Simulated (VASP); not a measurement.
Method: PBEsol GGA, VASP's PBE PAW potentials (set 64) (plane waves; VASP).

VASP ran on this input.

INCAR:
```
SYSTEM = MgSe
PREC = Accurate
ENCUT = 400
EDIFF = 1E-6
NELM = 100
ALGO = Normal
LREAL = .FALSE.
LASPH = .TRUE.
ISMEAR = 0
SIGMA = 0.05
GGA = PS
LMAXMIX = 4
LWAVE = .FALSE.
LCHARG = .FALSE.
IBRION = 2
ISIF = 3
NSW = 60
EDIFFG = -0.01
```

POSCAR:
```
MgSe
1
    0.0000000000     2.8188000000     2.8188000000
    2.8188000000     0.0000000000     2.8188000000
    2.8188000000     2.8188000000     0.0000000000
Mg Se
1 1
Direct
  0.0000000000   0.0000000000   0.0000000000
  0.5000000000   0.5000000000   0.5000000000
```

### KPOINTS
```
Automatic
0
Gamma
 7 7 7
0 0 0
```

POTCAR, in this order: Mg Se (PBE.64 set). Program: vasp_std.

The resulting files:

**OUTCAR**
```
 ion  position               nearest neighbor table
   1  0.000  0.000  0.000-   2 2.82   2 2.82   2 2.82   2 2.82   2 2.82   2 2.82
   2  0.500  0.500  0.500-   1 2.82   1 2.82   1 2.82   1 2.82   1 2.82   1 2.82
  LATTYP: Found a face centered cubic cell.
 ALAT       =     5.6376000000
 Subroutine PRICEL returns:
 Original cell was already a primitive cell.
 Subroutine GETGRP returns: Found 48 space group operations
The static configuration has the point symmetry O_h .
The dynamic configuration has the point symmetry O_h .
 Subroutine INISYM returns: Found 48 space group operations
 Subroutine IBZKPT returns following result:
 Found     20 irreducible k-points:

 Following reciprocal coordinates:
            Coordinates               Weight
  0.000000  0.000000  0.000000      1.000000
  0.142857  0.000000  0.000000      8.000000
  0.285714  0.000000  0.000000      8.000000
  0.428571  0.000000  0.000000      8.000000
  0.142857  0.142857  0.000000      6.000000
  0.285714  0.142857  0.000000     24.000000
  0.428571  0.142857  0.000000     24.000000
 -0.428571  0.142857  0.000000     24.000000
 -0.285714  0.142857  0.000000     24.000000
 -0.142857  0.142857  0.000000     12.000000
  0.285714  0.285714  0.000000      6.000000
  0.428571  0.285714  0.000000     24.000000
 -0.428571  0.285714  0.000000     24.000000
 -0.285714  0.285714  0.000000     12.000000
  0.428571  0.428571  0.000000      6.000000
 -0.428571  0.428571  0.000000     12.000000
  0.428571  0.285714  0.142857     24.000000
 -0.428571  0.285714  0.142857     48.000000
 -0.428571  0.428571  0.142857     24.000000
 -0.285714  0.428571  0.142857     24.000000
   k-points           NKPTS =     20   k-points in BZ     NKDIM =     20   number of bands    NBANDS=      8
   number of dos      NEDOS =    301   number of ions     NIONS =      2
   total plane-waves  NPLWV =  21952
   dimension x,y,z NGX =    28 NGY =   28 NGZ =   28
...
```

### OSZICAR
```
       N       E                     dE             d eps       ncg     rms          rms(c)
DAV:   1     0.200152416223E+02    0.20015E+02   -0.29165E+03   320   0.629E+02
DAV:   2    -0.743852867697E+01   -0.27454E+02   -0.27089E+02   440   0.913E+01
DAV:   3    -0.836405619911E+01   -0.92553E+00   -0.92553E+00   376   0.232E+01
DAV:   4    -0.836730213942E+01   -0.32459E-02   -0.32459E-02   496   0.168E+00
DAV:   5    -0.836730446298E+01   -0.23236E-05   -0.23236E-05   400   0.363E-02    0.279E+00
DAV:   6    -0.807743219565E+01    0.28987E+00   -0.63886E-01   352   0.353E+00    0.170E+00
DAV:   7    -0.802742069993E+01    0.50011E-01   -0.22591E-01   424   0.221E+00    0.848E-01
DAV:   8    -0.802403823457E+01    0.33825E-02   -0.91979E-03   368   0.646E-01    0.198E-01
DAV:   9    -0.802397921743E+01    0.59017E-04   -0.16422E-04   408   0.846E-02    0.130E-01
DAV:  10    -0.802396863197E+01    0.10585E-04   -0.16662E-04   376   0.621E-02    0.201E-02
DAV:  11    -0.802396693695E+01    0.16950E-05   -0.74397E-06   416   0.155E-02    0.749E-03
DAV:  12    -0.802396697810E+01   -0.41153E-07   -0.52673E-07   176   0.450E-03
   1 F= -.80239670E+01 E0= -.80239670E+01  d E =-.802397E+01
       N       E                     dE             d eps       ncg     rms          rms(c)
DAV:   1    -0.843658983068E+01   -0.41262E+00   -0.70507E+00   344   0.166E+01    0.332E+00
DAV:   2    -0.814932266786E+01    0.28727E+00   -0.66615E-01   336   0.425E+00    0.105E+00
DAV:   3    -0.810528330154E+01    0.44039E-01   -0.22635E-01   344   0.248E+00    0.729E-01
DAV:   4    -0.810444641675E+01    0.83688E-03   -0.27998E-03   336   0.409E-01    0.335E-01
DAV:   5    -0.810421941158E+01    0.22701E-03   -0.85029E-04   344   0.190E-01    0.527E-02
DAV:   6    -0.810420768647E+01    0.11725E-04   -0.11297E-05   352   0.340E-02    0.293E-02
DAV:   7    -0.810420538393E+01    0.23025E-05   -0.43611E-06   328   0.122E-02    0.286E-03
DAV:   8    -0.810420544578E+01   -0.61847E-07   -0.39541E-08   160   0.184E-03
   2 F= -.81042054E+01 E0= -.81042054E+01  d E =-.802385E-01
       N       E                     dE             d eps       ncg     rms          rms(c)
DAV:   1    -0.810715251087E+01   -0.29471E-02   -0.45777E-02   336   0.129E+00    0.248E-01
DAV:   2    -0.810524155522E+01    0.19110E-02   -0.45930E-03   320   0.360E-01    0.852E-02
DAV:   3    -0.810495294041E+01    0.28861E-03   -0.15203E-03   368   0.202E-01    0.465E-02
DAV:   4    -0.810494706379E+01    0.58766E-05   -0.13413E-05   320   0.296E-02    0.280E-02
DAV:   5    -0.810494438612E+01    0.26777E-05   -0.40485E-06   360   0.154E-02    0.492E-03
DAV:   6    -0.810494441207E+01   -0.25952E-07   -0.30512E-08   160   0.168E-03
   3 F= -.81049444E+01 E0= -.81049444E+01  d E =-.809774E-01
```

### OUTCAR
```
------------------------ aborting loop because EDIFF is reached ----------------------------------------
  FORCE on cell =-STRESS in cart. coord.  units (eV):
  Direction    XX          YY          ZZ          XY          YZ          ZX
  --------------------------------------------------------------------------------------
  Total        0.0024982      0.0024982      0.0024982     -0.0000000      0.0000000     -0.0000000
  in kB        0.0990321      0.0990321      0.0990321     -0.0000000      0.0000000     -0.0000000
  external PRESSURE =       0.0990321 kB  Pullay stress =       0.0000000 kB
  volume of cell :       40.42
      direct lattice vectors                 reciprocal lattice vectors
     0.000000000  2.723814558  2.723814558    -0.183566094  0.183566094  0.183566094
     2.723814558 -0.000000000  2.723814558     0.183566094 -0.183566094  0.183566094
     2.723814558  2.723814558  0.000000000     0.183566094  0.183566094 -0.183566094
 POSITION                                       TOTAL-FORCE (eV/Angst)
 -----------------------------------------------------------------------------------
      0.00000      0.00000      0.00000         0.000000     -0.000000     -0.000000
      2.72381      2.72381      2.72381        -0.000000      0.000000      0.000000
 -----------------------------------------------------------------------------------
    total drift:                                0.000000      0.000000      0.000000
  FREE ENERGIE OF THE ION-ELECTRON SYSTEM (eV)
  ---------------------------------------------------
  free  energy   TOTEN  =        -8.1049444121 eV

  energy  without entropy=       -8.1049444121  energy(sigma->0) =       -8.10494441

 reached required accuracy - stopping structural energy minimisation
```
(Selected blocks of OUTCAR.)

File CONTCAR:
```
MgSe
   1.00000000000000
     0.0000000000000000    2.7238145579662878    2.7238145579662878
     2.7238145579662878   -0.0000000000000000    2.7238145579662878
     2.7238145579662878    2.7238145579662878    0.0000000000000000
  Mg              Se
     1     1
Direct
     0.0000000000000000    0.0000000000000000    0.0000000000000000
     0.5000000000000000    0.5000000000000000    0.5000000000000000
```

Energy and stress use the plane-wave basis of the starting cell.

The structure was generated: MgSe was put into the rock salt type (Fm-3m), which need not be its known phase. This run relaxes it. Symmetry was kept, so distortions that lower it aren't found.
